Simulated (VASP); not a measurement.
# RbZnSO (P1) in VASP: a series of runs

Runs on RbZnSO. Level: LDA. Tasks: single point.

Everything below comes from runs of VASP 6.6.1. Logs are shortened: lines on timing, memory, paths and dates and some standing lists are left out, and cuts for length are marked.

## Step 1: The crystal as given

The typed cell holds 8 atoms: a = 4.112 Å, b = 6.981 Å, c = 6.350 Å, α = 90.00°, β = 90.00°, γ = 72.87°.

The cell was built by a generator and needn't be a form met in nature.

## Step 2: Single point, LDA

File INCAR:

```
ALGO = Fast ; EDIFF = 1E-6
ENCUT = 520 ; GGA = CA
ISIF = 2 ; ISMEAR = 1
LASPH = T ; LCHARG = F
LREAL = F ; LWAVE = F
NBANDS = 43 ; NELM = 60
PREC = Accurate ; SIGMA = 0.15
```

File KPOINTS:

```
k-points
0
Gamma
  4 2 3
```

File POSCAR:

```
RbZnSO
1.0
    4.1122050000     -0.0000001500      0.0000000000
    2.0561022500     -6.6708770800      0.0000000000
    0.0000000000      0.0000000000     -6.3495830000
Rb Zn S O
2 2 2 2
Direct
    0.3898155474      0.2150430782      0.7483292997
    0.6102988283      0.7813624574      0.2504419582
    0.0973342437      0.8072802003      0.7509779776
    0.8931653534      0.1933857948      0.2482274820
    0.6802441354      0.6272473391      0.7508075727
    0.3274193590      0.3784814082      0.2514317869
    0.0150807018      0.0077000366     -0.0015758515
    0.0077733452     -0.0026985958      0.5068986420
```

Potentials or basis: VASP PAW LDA potentials, release 64 (Rb_sv, Zn, S, O).

Started as:

```bash
$ cat potpaw_LDA.64/Rb_sv/POTCAR potpaw_LDA.64/Zn/POTCAR potpaw_LDA.64/S/POTCAR potpaw_LDA.64/O/POTCAR > POTCAR
$ mpirun -np 1 vasp_std > vasp.out
```

OUTCAR:

```text
EDIFF = 1E-6
   ENCUT = 520
   GGA = CA
   ISIF = 2
   ISMEAR = 1
   LASPH = T
   LREAL = F
   NELM = 60
   PREC = Accurate

 ion  position               nearest neighbor table
   1  0.390  0.215  0.748-   7 2.88   8 2.92   8 2.97   7 3.01   6 3.34   6 3.38   3 3.40   3 3.42
                             5 3.42   5 3.44   4 3.77   4 3.77   4 3.80   4 3.80   5 3.92   3 3.95
   2  0.610  0.781  0.250-   7 2.96   8 2.98   8 3.01   7 3.06   5 3.34   5 3.34   6 3.35   4 3.41
                             6 3.42   4 3.46   3 3.78   3 3.78   3 3.79   3 3.79   4 3.92   6 3.98
   3  0.097  0.807  0.751-   8 2.00   7 2.06   5 2.36   5 2.41   1 3.40   1 3.42   2 3.78   2 3.78
                             2 3.79   2 3.79   1 3.95
   4  0.893  0.193  0.248-   7 2.02   8 2.10   6 2.30   6 2.49   2 3.41   2 3.46   1 3.77   1 3.77
                             1 3.80   1 3.80   2 3.92
   5  0.680  0.627  0.751-   3 2.36   3 2.41   2 3.34   2 3.34   1 3.42   1 3.44   1 3.92
   6  0.327  0.378  0.251-   4 2.30   4 2.49   1 3.34   2 3.35   1 3.38   2 3.42   2 3.98
   7  0.015  0.008  0.998-   4 2.02   3 2.06   1 2.88   2 2.96   1 3.01   2 3.06
   8  0.008  0.997  0.507-   3 2.00   4 2.10   1 2.92   1 2.97   2 2.98   2 3.01

  LATTYP: Found a base centered orthorhombic cell.
 ALAT       =     4.1122050000
 B/A-ratio  =     3.2444282350
 C/A-ratio  =     1.5440823111

  Lattice vectors:

 A1 = (   2.0561027500,   6.6708769300,   0.0000000000)
 A2 = (   2.0561022500,  -6.6708770800,   0.0000000000)
 A3 = (   0.0000000000,   0.0000000000,  -6.3495830000)

Analysis of symmetry for initial positions (statically):
=====================================================================
 Subroutine PRICEL returns:
 Original cell was already a primitive cell.

 Routine SETGRP: Setting up the symmetry group for a
 base centered orthorhombic supercell.

 Subroutine GETGRP returns: Found  1 space group operations
 (whereof  1 operations were pure point group operations)
 out of a pool of  8 trial point group operations.

The static configuration has the point symmetry C_1 .

Analysis of symmetry for dynamics (positions and initial velocities):
=====================================================================
 Subroutine PRICEL returns:
 Original cell was already a primitive cell.

 Routine SETGRP: Setting up the symmetry group for a
 base centered orthorhombic supercell.

 Subroutine GETGRP returns: Found  1 space group operations
 (whereof  1 operations were pure point group operations)
 out of a pool of  8 trial point group operations.

The dynamic configuration has the point symmetry C_1 .

 Subroutine INISYM returns: Found  1 space group operations
 (whereof  1 operations are pure point group operations),
 and found     1 'primitive' translations

----------------------------------------------------------------------------------------

                                     Primitive cell

  volume of cell :     174.1818

  direct lattice vectors                    reciprocal lattice vectors
     4.112205000 -0.000000150  0.000000000     0.243178541  0.074952654  0.000000000
     2.056102250 -6.670877080  0.000000000    -0.000000005 -0.149905327  0.000000000
     0.000000000  0.000000000 -6.349583000     0.000000000  0.000000000 -0.157490657

  length of vectors
     4.112205000  6.980555671  6.349583000     0.254467489  0.149905327  0.157490657

  position of ions in fractional coordinates (direct lattice)
     0.389815547  0.215043078  0.748329300
     0.610298828  0.781362457  0.250441958
     0.097334244  0.807280200  0.750977978
     0.893165353  0.193385795  0.248227482
     0.680244135  0.627247339  0.750807573
     0.327419359  0.378481408  0.251431787
     0.015080702  0.007700037  0.998424148
     0.007773345  0.997301404  0.506898642

  ion indices of the primitive-cell ions
   primitive index   ion index
                 1           1
                 2           2
                 3           3
                 4           4
                 5           5
                 6           6
                 7           7
                 8           8

----------------------------------------------------------------------------------------
[... 34 lines left out ...]
|                                                                             |
|     Results are often still useful ...                                      |
|                                                                             |
 -----------------------------------------------------------------------------

 WARNING: IBZKPT: internal override: KBLOWUP is changed to .FALSE.
      ... skipping the blow-up phase ...

 Subroutine IBZKPT returns following result:
 ===========================================

 Found     14 irreducible k-points:

 Following reciprocal coordinates:
            Coordinates               Weight
  0.000000  0.000000  0.000000      1.000000
  0.250000  0.000000  0.000000      2.000000
  0.500000  0.000000  0.000000      1.000000
  0.000000  0.500000  0.000000      1.000000
  0.250000  0.500000  0.000000      2.000000
  0.500000  0.500000  0.000000      1.000000
  0.000000  0.000000  0.333333      2.000000
  0.250000  0.000000  0.333333      2.000000
  0.500000  0.000000  0.333333      2.000000
 -0.250000 -0.000000  0.333333      2.000000
  0.000000  0.500000  0.333333      2.000000
  0.250000  0.500000  0.333333      2.000000
  0.500000  0.500000  0.333333      2.000000
 -0.250000  0.500000  0.333333      2.000000
   k-points           NKPTS =     14   k-points in BZ     NKDIM =     14   number of bands    NBANDS=     43
   number of dos      NEDOS =    301   number of ions     NIONS =      8
   total plane-waves  NPLWV =  82944
   dimension x,y,z NGX =    32 NGY =   54 NGZ =   48
   dimension x,y,z NGXF=    64 NGYF=  108 NGZF=   96
   ions per type =               2   2   2   2
   NGX,Y,Z   is equivalent  to a cutoff of  12.94, 12.86, 12.57 a.u.
   NGXF,Y,Z  is equivalent  to a cutoff of  25.87, 25.72, 25.13 a.u.
 SYSTEM =  unknown system
   PREC   = accura    normal or accurate (medium, high low for compatibility)
   ISTART =      0    job   : 0-new  1-cont  2-samecut
   ICHARG =      2    charge: 1-file 2-atom 10-const
   ISPIN  =      1    spin polarized calculation?
   LNONCOLLINEAR =      F non collinear calculations
   LSORBIT =      F    spin-orbit coupling
   LASPH  =      T    aspherical Exc in radial PAW
   ENCUT  =  520.0 eV  38.22 Ry    6.18 a.u.   7.65 12.98 11.81*2*pi/ulx,y,z
   NELM   =     60;   NELMIN=  2; NELMDL= -5     # of ELM steps
   EDIFF  = 0.1E-05   stopping-criterion for ELM
   LREAL  =      F    real-space projection
   EDIFFG = 0.1E-04   stopping-criterion for IOM
   NSW    =      0    number of steps for IOM
   IBRION =     -1    ionic relax: 0-MD 1-quasi-New 2-CG
   NFREE  =      0    steps in history (QN), initial steepest desc. (CG)
   ISIF   =      2    stress and relaxation
   ISYM   =      2    0-nonsym 1-usesym 2-fastsym
   POTIM  = 0.5000    time-step for ionic-motion
   TEBEG  =    0.0;   TEEND  =   0.0 temperature during run
   PSTRESS=    0.0 pullay stress
   NELECT =      66.0000    total number of electrons
   NUPDOWN=      -1.0000    fix difference up-down
   EMIN   =  10.00;   EMAX   =-10.00  energy-range for DOS
   EFERMI =   0.00;   METHOD = LEGACY
   ISMEAR =     1;   SIGMA  =   0.15  broadening in eV -4-tet -1-fermi 0-gaus
   EFERMI_NEDOS =   21; number of points for ismear=-14 and -15
   IALGO  =     68    algorithm
   IMIX   =      4    mixing-type and parameters
     AMIX     =   0.40;   BMIX     =  1.00
     AMIX_MAG =   1.60;   BMIX_MAG =  1.00
  volume/ion in A,a.u.               =      21.77       146.93
  Fermi-wavevector in a.u.,A,eV,Ry     =   1.184646  2.238656 19.094221  1.403386
  Thomas-Fermi vector in A             =   2.320856
   LORBIT       =      0    0 simple, 1 ext, 2 COOP (PROOUT), +10 PAW based schemes
   GGA     = CA    functional components
   LHFCALC =     F    Hartree Fock is set to
   AEXX    =    0.0000 exact exchange contribution
   IVDW    =     0    specifies the selected vdW correction
   LEPSILON=     F    determine dielectric tensor
   LRPA    =     F    only Hartree local field effects (RPA)
 non-spin polarized calculation
 RMM-DIIS sequential band-by-band and
 Methfessel and Paxton  Order N= 1 SIGMA  =   0.15
  energy-cutoff  :      520.00
  volume of cell :      174.18
 maximum number of plane-waves:      4712
 NGX is ok and might be reduce to    32
   NGX = 15   NGY = 25   NGZ = 23

 number of electron      66.0000015 magnetization

 Free energy of the ion-electron system (eV)
  ---------------------------------------------------
  ext. energy  EPLUGINS =         0.00000000
  ---------------------------------------------------
  free energy    TOTEN  =       -32.97304243 eV

  energy without entropy =      -32.95502338  energy(sigma->0) =      -32.96703608

 E-fermi :  -0.3026     XC(G=0):  -9.4299

 val. band max:       -0.3097523120   @ k =   0.5000   0.0000   0.0000
 cond. band min:      -0.2982056230   @ k =   0.5000   0.5000   0.0000
 fundamental gap:      0.0115466890
 Fermi energy:        -0.3025728288

 k-point     1 :       0.0000    0.0000    0.0000
  band No.  band energies     occupation
      1     -24.5938      2.00000
      2     -24.4972      2.00000
      3     -15.7775      2.00000
      4     -15.5228      2.00000
      5     -11.4884      2.00000
      6     -11.2620      2.00000
[... 633 lines left out ...]
     42       7.6389      0.00000
     43       7.8562      0.00000

------------------------ aborting loop because EDIFF is reached ----------------------------------------

  FORCE on cell =-STRESS in cart. coord.  units (eV):
  Direction    XX          YY          ZZ          XY          YZ          ZX
  --------------------------------------------------------------------------------------
  -------------------------------------------------------------------------------------
  Total       -8.6384254     -7.0831317     -8.4383036      0.3166786     -0.0351484      0.0480915
  in kB      -79.4588495    -65.1527878    -77.6180689      2.9129054     -0.3233056      0.4423597
  external PRESSURE =     -74.0765687 kB  Pullay stress =       0.0000000 kB

 VOLUME and BASIS-vectors are now :
 -----------------------------------------------------------------------------
  energy-cutoff  :      520.00
  volume of cell :      174.18
      direct lattice vectors                 reciprocal lattice vectors
     4.112205000 -0.000000150  0.000000000     0.243178541  0.074952654  0.000000000
     2.056102250 -6.670877080  0.000000000    -0.000000005 -0.149905327  0.000000000
     0.000000000  0.000000000 -6.349583000     0.000000000  0.000000000 -0.157490657

 POSITION                                       TOTAL-FORCE (eV/Angst)
 -----------------------------------------------------------------------------------
      2.04515     -1.43453     -4.75158         0.043805      0.052856     -0.025272
      4.11623     -5.21237     -1.59020         0.012820     -0.150629     -0.016425
      2.06011     -5.38527     -4.76840        -0.041784     -1.153031     -0.041154
      4.07050     -1.29005     -1.57614         0.352614      1.181156     -0.046678
      4.08699     -4.18429     -4.76731         0.133865     -0.389214     -0.038659
      2.12461     -2.52480     -1.59649        -0.278333      0.481350     -0.010672
      0.07785     -0.05137     -6.33958        -0.158531      0.119587     -0.096360
      2.08252     -6.65288     -3.21859        -0.064457     -0.142074      0.275220
 -----------------------------------------------------------------------------------
    total drift:                               -0.001647      0.001687     -0.000508

  FREE ENERGIE OF THE ION-ELECTRON SYSTEM (eV)
  ---------------------------------------------------
  free  energy   TOTEN  =       -32.9730424332 eV

  energy  without entropy=      -32.9550233803  energy(sigma->0) =      -32.96703608
```

It took 97 s on 1 thread of Intel Xeon 6975P-C (Granite Rapids), shared host; peak memory 0.27 GiB.

What came out:

```yaml
Free_energy: -32.9730 eV
Pressure: -7.4 GPa
Largest_force: 1.234 eV/Å
Band_gap_on_the_k_mesh: none (metal or under the smearing width)
```

Forces in eV/Å, atoms in the order of the input:
```
Rb   0.044  0.053 -0.025
Rb   0.013 -0.151 -0.016
Zn  -0.042 -1.153 -0.041
Zn   0.353  1.181 -0.047
S    0.134 -0.389 -0.039
S   -0.278  0.481 -0.011
O   -0.159  0.120 -0.096
O   -0.064 -0.142  0.275
```

Stress tensor (GPa, compression positive):
```
-7.95  0.29  0.04
 0.29 -6.52 -0.03
 0.04 -0.03 -7.76
```

Caveat: the k mesh is coarse (spacing up to 0.47 Å⁻¹), so the values aren't converged; forces of over 1 eV/Å show positions far from the minimum, so gaps and moduli don't describe the material at rest.

## Step 3: Single point, LDA

File INCAR:

```
PREC = Accurate
ENCUT = 520
EDIFF = 1E-7
ISMEAR = 1
SIGMA = 0.15
LREAL = False
LASPH = True
NELM = 80
ALGO = Normal
ISIF = 2
LWAVE = False
LCHARG = False
GGA = CA
NBANDS = 43
```

File KPOINTS:

```
Automatic mesh
0
Gamma
  4 2 3
```

File POSCAR:

```
RbZnSO
1.0
    4.1122050000     -0.0000001500      0.0000000000
    2.0561022500     -6.6708770800      0.0000000000
    0.0000000000      0.0000000000     -6.3495830000
Rb Zn S O
2 2 2 2
Direct
    0.3877130401      0.2139351280      0.7466135965
    0.6126411916      0.7789047596      0.2509723867
    0.0940227004      0.8153482549      0.7521704969
    0.8884952527      0.1859077677      0.2464623267
    0.6657214851      0.6469215140      0.7520130062
    0.3483611648      0.3643400888      0.2530756744
    0.0280060440      0.0140174965     -0.0015230921
    0.0133223466     -0.0034668608      0.5098078094
```

Potentials or basis: VASP PAW LDA potentials, release 64 (Rb_sv, Zn, S, O).

Started as:

```bash
$ cat potpaw_LDA.64/Rb_sv/POTCAR potpaw_LDA.64/Zn/POTCAR potpaw_LDA.64/S/POTCAR potpaw_LDA.64/O/POTCAR > POTCAR
$ mpirun -np 1 vasp_std > vasp.out
```

It took 84 s on 1 thread of Intel Xeon 6975P-C (Granite Rapids), shared host; peak memory 0.28 GiB.

Results (log left out):

```
Free energy            : -33.0666 eV
Pressure               : -6.1 GPa
Largest force          : 1.556 eV/Å
Band gap on the k mesh : none (metal or under the smearing width)
```

Forces in eV/Å, atoms in the order of the input:
```
Rb   0.098 -0.058 -0.046
Rb  -0.001 -0.129 -0.037
Zn  -0.157 -1.131 -0.130
Zn   0.822  1.312 -0.154
S    0.308 -0.053 -0.053
S   -0.703  0.052 -0.013
O   -0.256  0.264 -0.059
O   -0.111 -0.256  0.492
```

Stress tensor (GPa, compression positive):
```
-6.62  0.84  0.18
 0.84 -4.95 -0.04
 0.18 -0.04 -6.63
```

Levels at points of the mesh, in eV from the Fermi level:
```
           k point  band 30  band 31  band 32  band 33  band 34  band 35  band 36  band 37
(0.00, 0.00, 0.00)    -0.42    -0.06     0.15     0.24     0.39     2.72     4.22     5.81
(0.50, 0.00, 0.00)    -0.28    -0.27    -0.20    -0.11     0.00     4.73     5.06     6.46
(0.00, 0.50, 0.00)    -0.38    -0.24    -0.12    -0.06     0.08     3.40     4.09     5.75
(0.50, 0.50, 0.00)    -0.38    -0.24    -0.19    -0.09     0.01     4.78     5.36     6.19
```

Caveat: the k mesh is coarse (spacing up to 0.47 Å⁻¹), so the values aren't converged; forces of over 1 eV/Å show positions far from the minimum, so gaps and moduli don't describe the material at rest.

## Step 4: Single point, LDA

File INCAR:

```
SYSTEM = RbZnSO
  PREC = Accurate
  ENCUT = 520
  EDIFF = 1E-6
  ISMEAR = 1
  SIGMA = 0.15
  LREAL = .False.
  LASPH = .True.
  NELM = 60
  ALGO = Normal
  ISIF = 2
  LWAVE = .False.
  LCHARG = .True.
  GGA = CA
  LELF = .True.
  LVHAR = .True.
  NBANDS = 43
```

File KPOINTS:

```
regular mesh
0
Gamma
  4 2 3
  0 0 0
```

File POSCAR:

```
RbZnSO
1.0
    4.1122050000     -0.0000001500      0.0000000000
    2.0561022500     -6.6708770800      0.0000000000
    0.0000000000      0.0000000000     -6.3495830000
Rb Zn S O
2 2 2 2
Direct
    0.3861261824      0.2130249029      0.7451566504
    0.6145939865      0.7770321422      0.2515743160
    0.0877242335      0.8274525105      0.7536586261
    0.8916832678      0.1737946678      0.2453417807
    0.6555962756      0.6659122704      0.7535412955
    0.3596980772      0.3504557074      0.2546981432
    0.0355646860      0.0160272770     -0.0003650633
    0.0140907177     -0.0008063411      0.5054020083
```

Started as:

```bash
$ cat potpaw_LDA.64/Rb_sv/POTCAR potpaw_LDA.64/Zn/POTCAR potpaw_LDA.64/S/POTCAR potpaw_LDA.64/O/POTCAR > POTCAR
$ mpirun -np 1 vasp_std > vasp.out
```

It took 84 s on 1 thread of Intel Xeon 6975P-C (Granite Rapids), shared host; peak memory 0.28 GiB.

It converged, with:

| Property | Result |
| --- | --- |
| Free energy | -33.2064 eV |
| Pressure | -4.7 GPa |
| Largest force | 1.497 eV/Å |
| Band gap on the k mesh | none (metal or under the smearing width) |

Forces in eV/Å, atoms in the order of the input:
```
Rb   0.130 -0.183 -0.060
Rb  -0.026 -0.060 -0.053
Zn  -0.227 -0.996 -0.107
Zn   0.973  1.073 -0.378
S    0.377  0.177 -0.023
S   -0.862 -0.241  0.023
O   -0.257  0.416  0.203
O   -0.108 -0.186  0.396
```

Stress tensor (GPa, compression positive):
```
-5.42  1.04  0.31
 1.04 -3.36  0.17
 0.31  0.17 -5.34
```

Levels at points of the mesh, in eV from the Fermi level:
| k point | band 29 | band 30 | band 31 | band 32 | band 33 | band 34 | band 35 | band 36 | band 37 | band 38 |
| --- | --- | --- | --- | --- | --- | --- | --- | --- | --- | --- |
| (0.00, 0.00, 0.00) | -0.87 | -0.50 | -0.15 | 0.14 | 0.26 | 0.37 | 2.78 | 4.33 | 5.72 | 6.39 |
| (0.50, 0.00, 0.00) | -0.63 | -0.27 | -0.25 | -0.19 | -0.17 | 0.02 | 4.90 | 5.09 | 6.47 | 6.60 |
| (0.00, 0.50, 0.00) | -0.52 | -0.39 | -0.25 | -0.19 | -0.04 | 0.05 | 3.39 | 4.21 | 5.97 | 6.29 |
| (0.50, 0.50, 0.00) | -0.64 | -0.37 | -0.21 | -0.20 | -0.11 | 0.01 | 4.98 | 5.39 | 6.19 | 6.60 |

Caveat: the k mesh is coarse (spacing up to 0.47 Å⁻¹), so the values aren't converged; forces of over 1 eV/Å show positions far from the minimum, so gaps and moduli don't describe the material at rest.
